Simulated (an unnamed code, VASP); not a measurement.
**In4BiP3: VASP beside the unnamed code**

Aim: how closely do two programs agree when they are given the same cell, functional and k mesh? The cell is generated by rule, not measured, and may not be a known phase. The cell is taken from a series of runs on this material, whose earlier steps may have relaxed, scaled, displaced or heated it; both programs get it as it stands.

Program: the unnamed code. Level of theory: plane waves, with VASP 6.6.1 beside it; HSE06. Results are calculated unless marked as measured.

The structure was built from a prototype and need not be the compound's stable phase.

### Step 1. Set-up

Symmetry: Amm2, No. 38, orthorhombic system. Conventional cell: a = 4.247 Å, b = 8.541 Å, c = 12.095 Å, α = 90.00°, β = 90.00°, γ = 90.00°. Nearest to In lie 3 P at 2.55 to 2.56 Å and 1 Bi at 2.77 Å. In has 4 P at 2.60 to 2.61 Å nearest. Nearest to In lie 2 P at 2.51 Å and 2 Bi at 2.75 Å. P has 4 In at 2.51 to 2.61 Å nearest. Nearest to P lie 4 In at 2.55 to 2.60 Å. Nearest to Bi lie 4 In at 2.75 to 2.77 Å. It derives from InP. Farther neighbours are not listed.

Coordinates:

```xyz
16
Lattice="-0.0166 6.0224 -6.0475 6.0058 6.0058 0.0000 6.0224 -0.0166 -6.0475" Properties=species:S:1:pos:R:3 pbc="T T T"
In    5.9171    0.0887   -5.9564
In    8.9200    3.0916   -5.9564
In    9.0170    5.9975   -9.0566
In    6.0141    2.9946   -9.0566
In    6.0141    2.9946   -3.2378
In    9.0170    5.9975   -3.2378
In    3.1082    2.8976   -5.9564
In    6.1111    5.9005   -5.9564
P     7.5186    7.4959  -10.5871
P    10.5215   10.4988  -10.5871
P    10.5185    7.4989   -7.5620
P     7.5156    4.4960   -7.5620
P     4.4930    4.5157   -4.5395
P     7.4959    7.5186   -4.5395
Bi    7.4989   10.5185   -7.5321
Bi    4.4960    7.5156   -7.5321
```

### Step 2. VASP: single point, HSE06

A single point takes one fixed geometry, so differences don't come from the geometry; what else differs is listed under the comparison.

Lines of VASP's logs that name or quote its potential files are left out.

The run reads the wave functions of an earlier VASP run, which isn't shown here.

INCAR reads:

```
SYSTEM = In4BiP3
PREC = Accurate
ENCUT = 400
EDIFF = 1E-06
NELM = 100
ISMEAR = -1
SIGMA = 0.03
LREAL = .FALSE.
ALGO = Normal
LHFCALC = .TRUE.
AEXX = 0.25
GGA = PE
HFSCREEN = 0.208
LASPH = .TRUE.
NBANDS = 101
PRECFOCK = Fast
LORBIT = 11
LWAVE = .FALSE.
LCHARG = .FALSE.
ISIF = 2
```

POSCAR reads:

```
In4BiP3
1.0
   -0.0166260938      6.0224343819     -6.0475434679
    6.0058082880      6.0058082880      0.0000000000
    6.0224343819     -0.0166260938     -6.0475434679
In P Bi
8 6 2
Direct
    0.0098993846      0.0075376298      0.9750253558
    0.0098993846      0.5075376298      0.9750253558
    0.4987865090      0.5012134910      0.9987865090
    0.4987865090      0.0012134910      0.9987865090
    0.0176941436      0.4823058564      0.5176941436
    0.0176941436      0.9823058564      0.5176941436
    0.4750253558      0.0075376298      0.5098993846
    0.4750253558      0.5075376298      0.5098993846
    0.8734432453      0.3746805385      0.8771956778
    0.8734432453      0.8746805385      0.8771956778
    0.3752133797      0.8747866203      0.8752133797
    0.3752133797      0.3747866203      0.8752133797
    0.3771956778      0.3746805385      0.3734432453
    0.3771956778      0.8746805385      0.3734432453
    0.8727423042      0.8772576958      0.3727423042
    0.8727423042      0.3772576958      0.3727423042
```

KPOINTS reads:

```
Automatic mesh
0
Gamma
2 2 2
0 0 0
```

PAW data sets: In_d, P and Bi_d (PBE family, release 64).

Launch:

```bash
export OMP_NUM_THREADS=3
mpirun -np 1 vasp_std
```

Numbers of over 12 decimals in the logs are rounded to 6 here.

What it wrote:

```text
[banner, memory and clock lines left out]
running    1 mpi-ranks, on    1 nodes
 distrk:  each k-point on    1 cores,    1 groups
 distr:  one band on    1 cores,    1 groups
 Offloading initialized ...    1 GPUs detected
 POSCAR found type information on POSCAR InP Bi
 POSCAR found :  3 types and      16 ions
 LDA part: xc-table for (Slater+PW92), standard interpolation
 found WAVECAR, reading the header
 POSCAR, INCAR and KPOINTS ok, starting setup
 FFT: planning ... GRIDC
 FFT: planning ... GRID_SOFT
 FFT: planning ... GRID
 reading WAVECAR
 the WAVECAR file was read successfully
 initial charge from wavefunction
 entering main loop
       N       E                     dE             d eps       ncg     rms          rms(c)
DAV:   1    -0.728109589719E+02   -0.72811E+02   -0.36080E+00  1283   0.108E+01    0.101E+01
DAV:   2    -0.728698940074E+02   -0.58935E-01   -0.37377E-01  1287   0.251E+00    0.850E+00
DAV:   3    -0.728704491254E+02   -0.55512E-03   -0.46812E-02  1444   0.930E-01    0.717E+00
DAV:   4    -0.728696117020E+02    0.83742E-03   -0.30377E-03  1212   0.289E-01    0.441E+00
DAV:   5    -0.728694533374E+02    0.15836E-03   -0.78360E-04  1244   0.119E-01    0.274E+00
DAV:   6    -0.728694559439E+02   -0.26064E-05   -0.16677E-04  1220   0.619E-02    0.167E+00
DAV:   7    -0.728694637503E+02   -0.78064E-05   -0.31186E-05  1324   0.296E-02    0.101E+00
DAV:   8    -0.728694704946E+02   -0.67443E-05   -0.86028E-06  1108   0.143E-02    0.609E-01
DAV:   9    -0.728694759989E+02   -0.55043E-05   -0.30167E-06   876   0.772E-03    0.366E-01
DAV:  10    -0.728694795888E+02   -0.35899E-05   -0.97805E-07   652   0.492E-03    0.220E-01
DAV:  11    -0.728694819540E+02   -0.23651E-05   -0.61961E-07   652   0.440E-03    0.132E-01
DAV:  12    -0.728694834649E+02   -0.15110E-05   -0.33381E-07   628   0.343E-03    0.795E-02
DAV:  13    -0.728694842644E+02   -0.79948E-06   -0.25366E-07   604   0.279E-03
   1 F= -.72869484E+02 E0= -.72868425E+02  d E =-.211790E-02
```

From OUTCAR (step 2):

```text
ion  position               nearest neighbor table
   1  0.010  0.008  0.975-  11 2.55  10 2.56   9 2.56  15 2.77   7 3.97   5 3.98   6 3.98
   2  0.010  0.508  0.975-  12 2.55   9 2.56  10 2.56  16 2.77   8 3.97   6 3.98   5 3.98
   3  0.499  0.501  0.999-  11 2.60  12 2.60   9 2.61  13 2.61
   4  0.499  0.001  0.999-  12 2.60  11 2.60  10 2.61  14 2.61
   5  0.018  0.482  0.518-  13 2.51   9 2.51  15 2.75  16 2.75   7 3.98   1 3.98   8 3.98   2 3.98

  LATTYP: Found a body centered orthorhombic cell.
 ALAT       =     8.4934955339
 B/A-ratio  =     1.0055366715
 C/A-ratio  =     1.4240411251

 Subroutine GETGRP returns: Found  4 space group operations
 (whereof  2 operations were pure point group operations)

The static configuration has the point symmetry C_1h.
 The point group associated with its full space group is C_2v.

 Found      5 irreducible k-points:

   k-points           NKPTS =      5   k-points in BZ     NKDIM =      8   number of bands    NBANDS=    101

   dimension x,y,z NGX =    56 NGY =   56 NGZ =   56
   dimension x,y,z NGXF=   112 NGYF=  112 NGZF=  112

   ENCUT  =  400.0 eV  29.40 Ry    5.42 a.u.  13.92 13.85 13.92*2*pi/ulx,y,z

   NELECT =     164.0000    total number of electrons

 k-points in reciprocal lattice and weights: Automatic mesh
   0.00000000  0.00000000  0.00000000       0.125
   0.50000000  0.00000000  0.00000000       0.250
   0.00000000  0.50000000  0.00000000       0.250
   0.50000000  0.50000000  0.00000000       0.250
   0.50000000  0.00000000  0.50000000       0.125

  exchange ACFDT corr.  =         0.00000000  see jH, gK, PRB 81, 115126

 average (electrostatic) potential at core
       1 -89.5430       2 -89.5430       3 -89.7044       4 -89.7044       5 -89.4214
       6 -89.4214       7 -89.5430       8 -89.5430       9 -79.2796      10 -79.2796
      11 -79.3216      12 -79.3216      13 -79.2796      14 -79.2796      15 -98.4648
      16 -98.4648

 E-fermi :   5.6465

 k-point     1 :       0.0000    0.0000    0.0000
  band No.  band energies     occupation
    ...
     78       4.1764      2.00000
     79       4.4739      2.00000
     80       5.1172      2.00000
     81       5.1609      2.00000
     82       5.5433      1.93776
     83       5.7492      0.06304
     84       6.4936      0.00000
     85       6.6556      0.00000
     86       6.6596      0.00000
     87       6.8256      0.00000
    ...

 k-point     2 :       0.5000    0.0000    0.0000
  band No.  band energies     occupation
    ...
     78       3.7383      2.00000
     79       3.8895      2.00000
     80       3.9241      2.00000
     81       4.7900      2.00000
     82       5.3909      1.99960
     83       6.6410      0.00000
     84       7.2520      0.00000
     85       7.4845      0.00000
     86       7.6483      0.00000
     87       7.6830      0.00000
    ...

 k-point     3 :       0.0000    0.5000    0.0000
  band No.  band energies     occupation
    ...
     78       3.0418      2.00000
     79       4.5518      2.00000
     80       4.5518      2.00000
     81       4.5624      2.00000
     82       4.5624      2.00000
     83       6.8647      0.00000
     84       6.8647      0.00000
     85       7.7004      0.00000
     86       7.7004      0.00000
     87       7.9709      0.00000
    ...

  Total        7.7763674      7.7763674      8.7472291     -0.5383952     -0.0000000     -0.0000000
  in kB       28.4012540     28.4012540     31.9470856     -1.9663550     -0.0000000     -0.0000000
  external PRESSURE =      29.5831979 kB  Pullay stress =       0.0000000 kB

  energy-cutoff  :      400.00
  volume of cell :      438.68
      direct lattice vectors                 reciprocal lattice vectors
    -0.016626094  6.022434382 -6.047543468    -0.082794336  0.082794336 -0.082678199
     6.005808288  6.005808288  0.000000000     0.083252741  0.083252741  0.082678199
     6.022434382 -0.016626094 -6.047543468     0.082794336 -0.082794336 -0.082678199

 POSITION                                       TOTAL-FORCE (eV/Angst)
 -----------------------------------------------------------------------------------
      5.91713      0.08868     -5.95638        -0.072900      0.072900      0.008473
      8.92004      3.09158     -5.95638        -0.072900      0.072900      0.008473
      9.01703      5.99750     -9.05664        -0.000000     -0.000000      0.054022
      6.01412      2.99459     -9.05664        -0.000000     -0.000000      0.054022
      6.01412      2.99459     -3.23778         0.000000      0.000000     -0.256716
      9.01703      5.99750     -3.23778         0.000000      0.000000     -0.256716
      3.10821      2.89760     -5.95638         0.072900     -0.072900      0.008473
      6.11111      5.90051     -5.95638         0.072900     -0.072900      0.008473
      7.51859      7.49593    -10.58706         0.029808     -0.029808      0.021998
     10.52150     10.49883    -10.58706         0.029808     -0.029808      0.021998
     10.51848      7.49895     -7.56201         0.000000      0.000000     -0.045271
      7.51557      4.49604     -7.56201         0.000000      0.000000     -0.045271
      4.49303      4.51569     -4.53952        -0.029808      0.029808      0.021998
      7.49593      7.51859     -4.53952        -0.029808      0.029808      0.021998
      7.49895     10.51848     -7.53212        -0.000000     -0.000000      0.187023
      4.49604      7.51557     -7.53212        -0.000000     -0.000000      0.187023
 -----------------------------------------------------------------------------------
    total drift:                                0.000034      0.000025      0.000367

  FREE ENERGIE OF THE ION-ELECTRON SYSTEM (eV)
  ---------------------------------------------------
  free  energy   TOTEN  =       -72.8694842644 eV

  energy  without entropy=      -72.8673663610  energy(sigma->0) =      -72.86842531

 total charge
# of ion       s       p       d       tot
------------------------------------------
    1        0.851   0.771   9.907  11.530
    2        0.851   0.771   9.907  11.530
    3        0.838   0.693   9.905  11.437
    4        0.838   0.693   9.905  11.437
    5        0.871   0.829   9.905  11.605
    6        0.871   0.829   9.905  11.605
    7        0.851   0.771   9.907  11.530
    8        0.851   0.771   9.907  11.530
    9        1.026   1.502   0.000   2.528
   10        1.026   1.502   0.000   2.528
   11        1.028   1.493   0.000   2.521
   12        1.028   1.493   0.000   2.521
   13        1.026   1.502   0.000   2.528
   14        1.026   1.502   0.000   2.528
   15        1.465   1.806   9.900  13.171
   16        1.465   1.806   9.900  13.171
--------------------------------------------------
tot         15.916  18.732  99.049 133.697

[... 2 further parts left out ...]
```

The gap is read on the k-mesh alone, so it is an upper bound where the band edges lie off the mesh. The k-mesh is coarse for exact exchange; levels may shift by about 0.1 eV on a finer one. The PAW data sets were made with PBE, which is usual practice but a small mismatch for other functionals.

[end of part 1 of 2]

[Lines on the potential files, build, host, timing and source positions are cut from VASP's logs without a mark.]

[Logs are printed without paths, hosts, clocks, repeated set-up lines and the standing remarks that a program may print on its own settings, such as how far it seeks lower states.]

[Hosts, paths, dates, database ids (printed as entryN), source tags and the programs' standing remarks are cut or masked in the printed files.]

[VASP runs that did not converge can be left out without a line of their own.]
